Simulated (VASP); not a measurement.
# Ni5C2 in VASP: settings compared

Aim: see how the results for Ni5C2 move with the level of theory and the settings. Levels: PBE+D4, PBE+TS. Tasks: single point.

Everything below comes from runs of VASP 6.6.1. Logs are shortened: lines on timing, memory, paths and dates and some standing lists are left out, and cuts for length are marked.

## Step 1: Starting point

The cell holds a slab with vacuum, 7 atoms: a = 2.492 Å, b = 2.492 Å, c = 23.336 Å, α = 90.00°, β = 90.00°, γ = 120.00°.

The cell was built by a generator and needn't be a form met in nature.

## Step 2: Single point, PBE+D4, collinear spin, ferromagnetic start

File INCAR:

```
SYSTEM = Ni5C2
PREC = Accurate ; ENCUT = 520
EDIFF = 1E-7 ; ISMEAR = -1
SIGMA = 0.05 ; LREAL = .FALSE.
LASPH = .TRUE. ; NELM = 100
ALGO = Normal ; ISIF = 2
LWAVE = .FALSE. ; LCHARG = .FALSE.
ISPIN = 2 ; MAGMOM = 1 1 1 1 1 0 0
LORBIT = 11 ; LMAXMIX = 4
GGA = PE ; IVDW = 13
NBANDS = 42
```

File KPOINTS:

```
Automatic mesh
0
G
  12 12 1
  0 0 0
```

File POSCAR:

```
Ni5C2
1.0
    2.4920000000      0.0000000000      0.0000000000
   -1.2460000000      2.1581353062      0.0000000000
    0.0000000000      0.0000000000     23.3360000000
Ni C
5 2
Direct
    0.0000000000      0.0000000000      0.2785395955
    0.3333333333      0.6666666667      0.3657010627
    0.6666666667      0.3333333333      0.4528625300
    0.0000000000      0.0000000000      0.5400239973
    0.3333333333      0.6666666667      0.6271854645
    0.3333333333      0.6666666667      0.7214604045
    0.6666666667      0.3333333333      0.7214604045
```

Potentials or basis: VASP PAW PBE potentials, release 64 (Ni, C).

Run with:

```
cat potpaw_PBE.64/Ni/POTCAR potpaw_PBE.64/C/POTCAR > POTCAR
mpirun -np 1 vasp_std > vasp.out
```

OUTCAR:

```text
SYSTEM = Ni5C2
   PREC = Accurate
   ENCUT = 520
   EDIFF = 1E-7
   ISMEAR = -1
   LREAL = .FALSE.
   LASPH = .TRUE.
   NELM = 100
   ISIF = 2
   ISPIN = 2
   LORBIT = 11
   GGA = PE
   IVDW = 13

 ion  position               nearest neighbor table
   1  0.000  0.000  0.279-   2 2.49   2 2.49   2 2.49
   2  0.333  0.667  0.366-   1 2.49   1 2.49   1 2.49   3 2.49   3 2.49   3 2.49
   3  0.667  0.333  0.453-   2 2.49   4 2.49   2 2.49   4 2.49   4 2.49   2 2.49
   4  0.000  0.000  0.540-   5 2.49   5 2.49   5 2.49   3 2.49   3 2.49   3 2.49
   5  0.333  0.667  0.627-   6 2.20   4 2.49   4 2.49   4 2.49
   6  0.333  0.667  0.721-   7 1.44   7 1.44   7 1.44   5 2.20
   7  0.667  0.333  0.721-   6 1.44   6 1.44   6 1.44

  LATTYP: Found a hexagonal cell.
 ALAT       =     2.4920000000
 C/A-ratio  =     9.3643659711

  Lattice vectors:

 A1 = (   2.4920000000,   0.0000000000,   0.0000000000)
 A2 = (  -1.2460000000,   2.1581353062,   0.0000000000)
 A3 = (   0.0000000000,   0.0000000000,  23.3360000000)

Analysis of symmetry for initial positions (statically):
=====================================================================
 Subroutine PRICEL returns:
 Original cell was already a primitive cell.

 Routine SETGRP: Setting up the symmetry group for a
 hexagonal supercell.

 Subroutine GETGRP returns: Found  6 space group operations
 (whereof  6 operations were pure point group operations)
 out of a pool of 24 trial point group operations.

The static configuration has the point symmetry C_3v.

Analysis of symmetry for dynamics (positions and initial velocities):
=====================================================================
 Subroutine PRICEL returns:
 Original cell was already a primitive cell.

 Routine SETGRP: Setting up the symmetry group for a
 hexagonal supercell.

 Subroutine GETGRP returns: Found  6 space group operations
 (whereof  6 operations were pure point group operations)
 out of a pool of 24 trial point group operations.

The dynamic configuration has the point symmetry C_3v.

Analysis of structural, dynamic, and magnetic symmetry:
=====================================================================
 Subroutine PRICEL returns:
 Original cell was already a primitive cell.

 Routine SETGRP: Setting up the symmetry group for a
 hexagonal supercell.

 Subroutine GETGRP returns: Found  6 space group operations
 (whereof  6 operations were pure point group operations)
 out of a pool of 24 trial point group operations.

The overall configuration has the point symmetry C_3v.

 Subroutine INISYM returns: Found  6 space group operations
 (whereof  6 operations are pure point group operations),
 and found     1 'primitive' translations

----------------------------------------------------------------------------------------

                                     Primitive cell

  volume of cell :     125.5027

  direct lattice vectors                    reciprocal lattice vectors
     2.492000000  0.000000000  0.000000000     0.401284109  0.231681488  0.000000000
    -1.246000000  2.158135306  0.000000000     0.000000000  0.463362977  0.000000000
     0.000000000  0.000000000 23.336000000     0.000000000  0.000000000  0.042852245

  length of vectors
     2.492000000  2.492000000 23.336000000     0.463362977  0.463362977  0.042852245

  position of ions in fractional coordinates (direct lattice)
     0.000000000  0.000000000  0.278539595
     0.333333333  0.666666667  0.365701063
     0.666666667  0.333333333  0.452862530
     0.000000000  0.000000000  0.540023997
     0.333333333  0.666666667  0.627185465
     0.333333333  0.666666667  0.721460405
     0.666666667  0.333333333  0.721460405

  ion indices of the primitive-cell ions
   primitive index   ion index
                 1           1
                 2           2
                 3           3
                 4           4
                 5           5
                 6           6
                 7           7

----------------------------------------------------------------------------------------

 KPOINTS: Automatic mesh

Automatic generation of k-mesh.
 Grid dimensions read from file:
 generate k-points for:   12   12    1

 Generating k-lattice:

  Cartesian coordinates                     Fractional coordinates (reciprocal lattice)
     0.033440342  0.019306791  0.000000000     0.083333333  0.000000000  0.000000000
     0.000000000  0.038613581  0.000000000     0.000000000  0.083333333  0.000000000
     0.000000000  0.000000000  0.042852245     0.000000000  0.000000000  1.000000000

  Length of vectors
     0.038613581  0.038613581  0.042852245

  Shift w.r.t. Gamma in fractional coordinates (k-lattice)
     0.000000000  0.000000000  0.000000000

 Subroutine IBZKPT returns following result:
 ===========================================

 Found     19 irreducible k-points:

 Following reciprocal coordinates:
            Coordinates               Weight
  0.000000  0.000000  0.000000      1.000000
  0.083333 -0.000000  0.000000      6.000000
  0.166667  0.000000  0.000000      6.000000
  0.250000  0.000000  0.000000      6.000000
  0.333333  0.000000  0.000000      6.000000
  0.416667  0.000000  0.000000      6.000000
[... 11 lines left out ...]
  0.333333  0.250000  0.000000     12.000000
  0.333333  0.333333  0.000000      2.000000
   k-points           NKPTS =     19   k-points in BZ     NKDIM =     19   number of bands    NBANDS=     42
   number of dos      NEDOS =    301   number of ions     NIONS =      7
   total plane-waves  NPLWV =  72000
   dimension x,y,z NGX =    20 NGY =   20 NGZ =  180
   dimension x,y,z NGXF=    40 NGYF=   40 NGZF=  360
   ions per type =               5   2
   NGX,Y,Z   is equivalent  to a cutoff of  13.34, 13.34, 12.82 a.u.
   NGXF,Y,Z  is equivalent  to a cutoff of  26.68, 26.68, 25.65 a.u.
 SYSTEM =  Ni5C2
   PREC   = accura    normal or accurate (medium, high low for compatibility)
   ISTART =      0    job   : 0-new  1-cont  2-samecut
   ICHARG =      2    charge: 1-file 2-atom 10-const
   ISPIN  =      2    spin polarized calculation?
   LNONCOLLINEAR =      F non collinear calculations
   LSORBIT =      F    spin-orbit coupling
   LASPH  =      T    aspherical Exc in radial PAW
   ENCUT  =  520.0 eV  38.22 Ry    6.18 a.u.   4.63  4.63 43.39*2*pi/ulx,y,z
   NELM   =    100;   NELMIN=  2; NELMDL= -5     # of ELM steps
   EDIFF  = 0.1E-06   stopping-criterion for ELM
   LREAL  =      F    real-space projection
   EDIFFG = 0.1E-05   stopping-criterion for IOM
   NSW    =      0    number of steps for IOM
   IBRION =     -1    ionic relax: 0-MD 1-quasi-New 2-CG
   NFREE  =      0    steps in history (QN), initial steepest desc. (CG)
   ISIF   =      2    stress and relaxation
   ISYM   =      2    0-nonsym 1-usesym 2-fastsym
   POTIM  = 0.5000    time-step for ionic-motion
   TEBEG  =    0.0;   TEEND  =   0.0 temperature during run
   PSTRESS=    0.0 pullay stress
   NELECT =      58.0000    total number of electrons
   NUPDOWN=      -1.0000    fix difference up-down
   EMIN   =  10.00;   EMAX   =-10.00  energy-range for DOS
   EFERMI =   0.00;   METHOD = LEGACY
   ISMEAR =    -1;   SIGMA  =   0.05  broadening in eV -4-tet -1-fermi 0-gaus
   EFERMI_NEDOS =   21; number of points for ismear=-14 and -15
   IALGO  =     38    algorithm
   IMIX   =      4    mixing-type and parameters
     AMIX     =   0.40;   BMIX     =  1.00
     AMIX_MAG =   1.60;   BMIX_MAG =  1.00
  volume/ion in A,a.u.               =      17.93       120.99
  Fermi-wavevector in a.u.,A,eV,Ry     =   1.265707  2.391839 21.796720  1.602014
  Thomas-Fermi vector in A             =   2.398946
   LORBIT       =     11    0 simple, 1 ext, 2 COOP (PROOUT), +10 PAW based schemes
   GGA     = PE    functional components
   LHFCALC =     F    Hartree Fock is set to
   AEXX    =    0.0000 exact exchange contribution
   IVDW    =    13    specifies the selected vdW correction
   LEPSILON=     F    determine dielectric tensor
   LRPA    =     F    only Hartree local field effects (RPA)
 spin polarized calculation
  energy-cutoff  :      520.00
  volume of cell :      125.50
 maximum number of plane-waves:      3416
 NGX is ok and might be reduce to    20
   NGX =  9   NGY =  9   NGZ = 87

 number of electron      58.0000007 magnetization       3.3290591

 Free energy of the ion-electron system (eV)
  ---------------------------------------------------
  ext. energy  EPLUGINS =         0.00000000
  ---------------------------------------------------
  free energy    TOTEN  =       -44.49736287 eV

  energy without entropy =      -44.41741393  energy(sigma->0) =      -44.45738840

 E-fermi :   3.0009     XC(G=0):  -7.7381

 val. band max:        2.9996510982   @ k =   0.2500   0.2500   0.0000
 cond. band min:       3.0020495035   @ k =   0.3333   0.1667   0.0000
 fundamental gap:      0.0023984053
 Fermi energy:         3.0009055504

 spin component 1

 k-point     1 :       0.0000    0.0000    0.0000
  band No.  band energies     occupation
      1     -17.3972      1.00000
      2      -6.5568      1.00000
      3      -5.5668      1.00000
      4      -4.5326      1.00000
      5      -3.1869      1.00000
      6      -2.1128      1.00000
[... 33 lines left out ...]
     40      10.1227      0.00000
     41      10.3743      0.00000

 k-point     2 :       0.0833   -0.0000    0.0000
  band No.  band energies     occupation
      1     -17.2350      1.00000
      2      -6.3551      1.00000
      3      -5.3340      1.00000
      4      -4.3114      1.00000
      5      -2.9810      1.00000
      6      -1.9369      1.00000
[... 737 lines left out ...]
     40      11.7710      0.00000
     41      12.6638      0.00000

 k-point    19 :       0.3333    0.3333    0.0000
  band No.  band energies     occupation
      1     -10.6028      1.00000
      2     -10.5795      1.00000
      3      -8.3676      1.00000
      4      -0.6485      1.00000
      5      -0.5889      1.00000
      6      -0.5788      1.00000
[... 33 lines left out ...]
     40      11.1912      0.00000
     41      12.2892      0.00000
 Fermi energy:         3.0009055504

 spin component 2

 k-point     1 :       0.0000    0.0000    0.0000
  band No.  band energies     occupation
      1     -17.3848      1.00000
      2      -6.5492      1.00000
      3      -5.5912      1.00000
      4      -4.5480      1.00000
      5      -3.1554      1.00000
      6      -1.8958      1.00000
[... 33 lines left out ...]
     40      10.1311      0.00000
     41      10.4689      0.00000

 k-point     2 :       0.0833   -0.0000    0.0000
  band No.  band energies     occupation
      1     -17.2226      1.00000
      2      -6.3465      1.00000
      3      -5.3581      1.00000
      4      -4.3260      1.00000
      5      -2.9475      1.00000
      6      -1.7387      1.00000
[... 737 lines left out ...]
     40      11.9585      0.00000
     41      12.8313      0.00000

 k-point    19 :       0.3333    0.3333    0.0000
  band No.  band energies     occupation
      1     -10.6203      1.00000
      2     -10.5318      1.00000
      3      -8.3609      1.00000
      4      -0.0603      1.00000
      5      -0.0551      1.00000
      6      -0.0502      1.00000
[... 33 lines left out ...]
     40      11.3834      0.00000
     41      12.4960      0.00000
 [bands above 41 left out]

------------------------ aborting loop because EDIFF is reached ----------------------------------------

  DFT-D4 for vdW energy calculation

  Edisp (eV):   -2.33625

  FORCE on cell =-STRESS in cart. coord.  units (eV):
  Direction    XX          YY          ZZ          XY          YZ          ZX
  --------------------------------------------------------------------------------------
  -------------------------------------------------------------------------------------
  Total      -2.55871    -2.55871    -2.32052     0.00000     0.00000     0.00000
  in kB     -32.66475   -32.66475   -29.62389     0.00000     0.00000     0.00000
  external pressure =      -31.65 kB  Pullay stress =        0.00 kB

 VOLUME and BASIS-vectors are now :
 -----------------------------------------------------------------------------
  energy-cutoff  :      520.00
  volume of cell :      125.50
      direct lattice vectors                 reciprocal lattice vectors
     2.492000000  0.000000000  0.000000000     0.401284109  0.231681488  0.000000000
    -1.246000000  2.158135306  0.000000000     0.000000000  0.463362977  0.000000000
     0.000000000  0.000000000 23.336000000     0.000000000  0.000000000  0.042852245

 POSITION                                       TOTAL-FORCE (eV/Angst)
 -----------------------------------------------------------------------------------
      0.00000      0.00000      6.50000        -0.000000     -0.000000      0.248805
     -0.00000      1.43876      8.53400         0.000000     -0.000000     -0.006635
      1.24600      0.71938     10.56800        -0.000000     -0.000000      0.011148
      0.00000      0.00000     12.60200        -0.000000     -0.000000      0.006067
     -0.00000      1.43876     14.63600        -0.000000      0.000000     -0.159275
     -0.00000      1.43876     16.83600         0.000000      0.000000     -0.065955
      1.24600      0.71938     16.83600         0.000000     -0.000000     -0.034155
 -----------------------------------------------------------------------------------
    total drift:                                0.000001     -0.000001      0.001114

  FREE ENERGIE OF THE ION-ELECTRON SYSTEM (eV)
  ---------------------------------------------------
  free  energy   TOTEN  =       -46.8336132821 eV

  energy  without entropy=      -46.7536643423  energy(sigma->0) =      -46.79363881

 total charge

# of ion       s       p       d       tot
------------------------------------------
    1        0.488   0.379   8.298   9.165
    2        0.492   0.492   8.307   9.291
    3        0.497   0.495   8.306   9.299
    4        0.493   0.499   8.302   9.293
    5        0.466   0.450   8.372   9.288
    6        0.850   1.782   0.000   2.633
    7        0.856   1.749   0.000   2.604
--------------------------------------------------
tot          4.142   5.847  41.584  51.573

 magnetization (x)

# of ion       s       p       d       tot
------------------------------------------
    1       -0.003  -0.021   0.735   0.711
    2       -0.006  -0.025   0.750   0.719
    3       -0.004  -0.024   0.707   0.679
    4       -0.006  -0.020   0.702   0.676
    5       -0.003  -0.020   0.609   0.586
    6       -0.001  -0.016   0.000  -0.017
    7        0.002   0.027   0.000   0.030
--------------------------------------------------
tot         -0.021  -0.099   3.503   3.383
```

Wall time 5.9 min (1 thread of Intel Xeon 6975P-C (Granite Rapids), shared host); peak memory 0.37 GiB.

What came out:

```yaml
Free_energy: -46.8336 eV
Largest_force: 0.249 eV/Å
Band_gap_on_the_k_mesh: none (metal or under the smearing width)
Net_moment: 3.33 μB per cell
Site_moments: Ni +0.71, +0.72, +0.68, +0.59; C -0.02, +0.03 μB
Valence_electrons_inside_the_program's_atomic_spheres: Ni 9.16, 9.29, 9.30; C 2.63, 2.60
Dispersion_energy_per_atom: -0.334 eV
```

Forces in eV/Å, atoms in the order of the input:
```
Ni   0.000  0.000  0.249
Ni   0.000  0.000 -0.007
Ni   0.000  0.000  0.011
Ni   0.000  0.000  0.006
Ni   0.000  0.000 -0.159
C    0.000  0.000 -0.066
C    0.000  0.000 -0.034
```

## Step 3: Single point, PBE+TS, collinear spin, ferromagnetic start

Changes to INCAR since step 2:

```diff
@@ -9,3 +9,3 @@
 LORBIT = 11 ; LMAXMIX = 4
-GGA = PE ; IVDW = 13
+GGA = PE ; IVDW = 2
 NBANDS = 42
```

KPOINTS is that of step 2.

POSCAR is that of step 2.

Potentials or basis: VASP PAW PBE potentials, release 64 (Ni, C).

Run with:

```
cat potpaw_PBE.64/Ni/POTCAR potpaw_PBE.64/C/POTCAR > POTCAR
mpirun -np 1 vasp_std > vasp.out
```

It took 7 min on 1 thread of Intel Xeon 6975P-C (Granite Rapids), shared host; peak memory 0.37 GiB.

Results (log left out):

```yaml
Free_energy: -48.3909 eV
Largest_force: 0.447 eV/Å
Band_gap_on_the_k_mesh: none (metal or under the smearing width)
Net_moment: 3.33 μB per cell
Site_moments: Ni +0.71, +0.72, +0.68, +0.59; C -0.02, +0.03 μB
Valence_electrons_inside_the_program's_atomic_spheres: Ni 9.16, 9.29, 9.30; C 2.63, 2.60
Hirshfeld_charges: Ni -0.01, +0.00, -0.00, +0.04; C -0.03, -0.00 e
Dispersion_energy_per_atom: -0.556 eV
```

Forces on the atoms (eV/Å):
```
Ni   0.000  0.000  0.447
Ni   0.000  0.000  0.113
Ni   0.000  0.000  0.031
Ni   0.000  0.000 -0.085
Ni   0.000  0.000 -0.339
C    0.000  0.000 -0.081
C    0.000  0.000 -0.087
```

Levels at points of the mesh, in eV from the Fermi level:
Spin up:
```tsv
k point	band 27	band 28	band 29	band 30	band 31	band 32	band 33	band 34	band 35	band 36
(0.00, 0.00, 0.00)	-1.27	-1.06	-1.06	-0.80	-0.80	-0.67	-0.67	-0.14	2.07	3.76
(0.50, 0.00, 0.00)	-0.56	-0.47	-0.43	-0.10	0.93	1.83	2.36	2.56	3.11	5.92
```
Spin down:
| k point | band 23 | band 24 | band 25 | band 26 | band 27 | band 28 | band 29 | band 30 |
| --- | --- | --- | --- | --- | --- | --- | --- | --- |
| (0.00, 0.00, 0.00) | -1.32 | -0.69 | -0.69 | -0.63 | -0.63 | -0.42 | -0.42 | -0.10 |
| (0.50, 0.00, 0.00) | 0.00 | 0.07 | 0.17 | 0.21 | 0.28 | 0.34 | 0.36 | 0.45 |

Caveat: atom-pairwise D2, TS and ULG terms overbind metals.
